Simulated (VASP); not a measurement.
# Mo(100), as cut: electronic structure, part 2 of 2

Aim: model Mo(100) by a slab and find how far its highest filled level lies below the vacuum.

VASP 6.6.1; LDA; plane waves and PAW (Mo).

So far: The starting structure; Potential and states of the slab.

### 2. Potential and states of the slab (continued)

Electrostatic potential energy in the ca plane at fractional y = 0.000, with atoms of Mo within 0.2 Å of it. With pseudopotentials it is smooth inside the atoms' cores, unlike the true potential.

Ten even steps from '0' (-28 eV) to '9' (4 eV), each cell a mean:
```
87410025886300036885200147884100247999999999
98632347898532357987422368986422468999999999
99876678998866688998766788998766789999999999
99988899889988899889988898899988999999999999
99888889988887889998887888899888899999999999
98754468998654568998644578987544578999999999
87421136887410147886310257985211258999999999
86310015886200026885100037874100147899999999
```
Columns run along c (16.0 Å, from fractional 0.27 to 0.85 of the cell; values clipped at the 3rd and 97th percentile), rows up along a (3.1 Å). Atoms in or near the plane, at fractional coordinates: Mo at (0.33, 0.00), Mo at (0.44, 0.00), Mo at (0.56, 0.00), Mo at (0.67, 0.00).

ELF in the ca plane at fractional y = 0.000, with atoms of Mo within 0.2 Å of it. It is the smooth field of the valence electrons, not physical close to the nuclei.

Ten even steps from '0' (0.00) to '9' (0.50), each cell a mean:
```
11100013784200013873100024863000111100000000
22321146896420246996411257986311332210000222
34444468998743469998643579998544444321000012
56677789889987899889977899889877765431100000
45555578889865589999755689888655555421000000
23332247997531257997521368996422333211000112
11210024785310035884200135874200121110000100
11100002673100003762000014752000011100000030
```
Columns run along c (16.0 Å, from fractional 0.27 to 0.85 of the cell), rows up along a (3.1 Å). Atoms in or near the plane, at fractional coordinates: Mo at (0.33, 0.00), Mo at (0.44, 0.00), Mo at (0.56, 0.00), Mo at (0.67, 0.00).

Valence density in the ca plane at fractional y = 0.000, with atoms of Mo within 0.2 Å of it. It is the smooth field of the valence electrons, not physical close to the nuclei.

Ten even steps from '0' (0.0 e/Å³) to '9' (1.2 e/Å³), each cell a mean:
```
01378753212467642222577632123578620000000000
00245442222344432222344432223455310000000000
00112222212222222222222222122222100000000000
00011121111211121112211121111111100000000000
00011222111222222112222221112221100000000000
00123332212233322222233322122333210000000000
00256643222456542222466532223566520000000000
01379743212479742122589632123589620000000000
```
Columns run along c (16.0 Å, from fractional 0.27 to 0.85 of the cell), rows up along a (3.1 Å). Atoms in or near the plane, at fractional coordinates: Mo at (0.33, 0.00), Mo at (0.44, 0.00), Mo at (0.56, 0.00), Mo at (0.67, 0.00).

The map of layer states is cut here 0.5 eV above the Fermi level, so it leaves out the states above that.

The vacuum level lies 4.29 eV above the Fermi level at the upper face; both faces agree, as the slab has next to no dipole.

The program found no field-free point at its default tolerance, but its printed level agrees with the flat part of the planar average.

On this mesh the fine structure of the density of states is sampling noise, and high empty states may be cut by the number of bands.

### 3. Putting the energies together

This step: slab, LDA; plane waves and PAW (VASP 6.6.1).

This step runs nothing: it gathers the runs above.

### 4. Slab, bad settings

This step: LDA; plane waves and PAW (Mo) (VASP 6.6.1).

As a lesson, the run is repeated with a fault in its input.

The input, INCAR:

```
SYSTEM = Mo
PREC = Normal
ENCUT = 300
EDIFF = 1E-06
NELM = 55
ISMEAR = -1
SIGMA = 0.1
LREAL = .FALSE.
ALGO = Fast
GGA = CA
NBANDS = 28
LORBIT = 11
LWAVE = .FALSE.
LCHARG = .FALSE.
KPAR = 2
IDIPOL = 3
LDIPOL = .TRUE.
DIPOL = 0.5 0.5 0.5
LVHAR = .TRUE.
LVACPOTAV = .TRUE.
IVDW = 14
```

The input, POSCAR:

```
Mo
1.0
    3.1500000000      0.0000000000      0.0000000000
    0.0000000000      3.1500000000      0.0000000000
    0.0000000000      0.0000000000     27.4500000000
Mo
7
Direct
    0.0000000000      0.0000000000      0.3278688525
    0.5000000000      0.5000000000      0.3852459016
    0.0000000000      0.0000000000      0.4426229508
    0.5000000000      0.5000000000      0.5000000000
    0.0000000000      0.0000000000      0.5573770492
    0.5000000000      0.5000000000      0.6147540984
    0.0000000000      0.0000000000      0.6721311475
```

The input, KPOINTS:

```
Automatic mesh
0
Gamma
13 13 1
0 0 0
```

Potentials, in the order of the species: Mo (LDA family, release 64).

On the command line:

```console
> mpirun -np 2 vasp_std
```

Numbers of over 12 decimals in the logs are rounded to 6 here.

Output:

```text
[banner, memory and clock lines left out]
running    2 mpi-ranks, on    1 nodes
[...]
LDA part: xc-table for (Slater(with rela. corr.)+CA(PZ))
 , standard interpolation
 POSCAR, INCAR and KPOINTS ok, starting setup
[...]
entering main loop
       N       E                     dE             d eps       ncg     rms          rms(c)
DAV:   1     0.148518978505E+03    0.14852E+03   -0.12205E+04  1568   0.772E+02
DAV:   2    -0.665691864466E+02   -0.21509E+03   -0.20506E+03  2128   0.193E+02
DAV:   3    -0.863288667385E+02   -0.19760E+02   -0.18956E+02  2160   0.576E+01
DAV:   4    -0.877696521092E+02   -0.14408E+01   -0.13910E+01  2592   0.139E+01
[...]
RMM:  27    -0.802881648539E+02   -0.12263E-05   -0.11001E-06  1037   0.207E-03    0.558E-04
RMM:  28    -0.802881675278E+02   -0.26739E-05   -0.66179E-07   940   0.182E-03    0.665E-04
RMM:  29    -0.802881681645E+02   -0.63669E-06   -0.48121E-07   836   0.158E-03
 [... a notice as in an earlier step ...]

 augmentation electrons   42.144092
 total        electrons   42.144092
 augmentation electrons   1121.14154487891
 total        electrons   1121.14154487891
 augmentation electrons   7.925732
 soft         electrons   34.218359
 total        electrons   42.144090
 translations:           2           2           0
 Frequency grid relative error: 0.999972

 Will use parallel mode: none
 Frequency grid relative error: 0.999972

 Will use parallel mode: none
|                                                                             |
|     EEEEEEE  RRRRRR   RRRRRR   OOOOOOO  RRRRRR      ###     ###     ###     |
|     E        R     R  R     R  O     O  R     R     ###     ###     ###     |
|     E        R     R  R     R  O     O  R     R     ###     ###     ###     |
|     EEEEE    RRRRRR   RRRRRR   O     O  RRRRRR       #       #       #      |
|     E        R   R    R   R    O     O  R   R                               |
|     E        R    R   R    R   O     O  R    R      ###     ###     ###     |
|     EEEEEEE  R     R  R     R  OOOOOOO  R     R     ###     ###     ###     |
|                                                                             |
|     libmdb init error: Damping parameter beta for MBD not specified         |
|                                                                             |
|       ---->  I REFUSE TO CONTINUE WITH THIS SICK JOB ... BYE!!! <----       |
|                                                                             |

1
1
```

Elapsed: 62 s, on 2 MPI ranks of AMD EPYC 7R43, shared host.

The program stopped with the error in its log, at the set-up of the dispersion method that IVDW = 14 asks for.

### 5. Outcome

| Quantity | Value |
| --- | --- |
| work function of the clean slab | 4.29 eV |

In words: The work function is 4.29 eV at both faces. No atom was relaxed. The cell in the plane was kept as given and was not relaxed here.

[Lines on the potential files, build, host, timing and source positions are cut from VASP's logs without a mark.]

[Logs are printed without paths, hosts, clocks, repeated set-up lines and the standing remarks that a program may print on its own settings, such as how far it seeks lower states.]

[Hosts, paths, dates, database ids (printed as entryN), source tags and the programs' standing remarks are cut or masked in the printed files.]

[Runs that stopped without an error message from VASP are left out.]

[In band tables of VASP the shares of atoms and orbitals are scaled to a sum of 1 inside the atoms' spheres.]
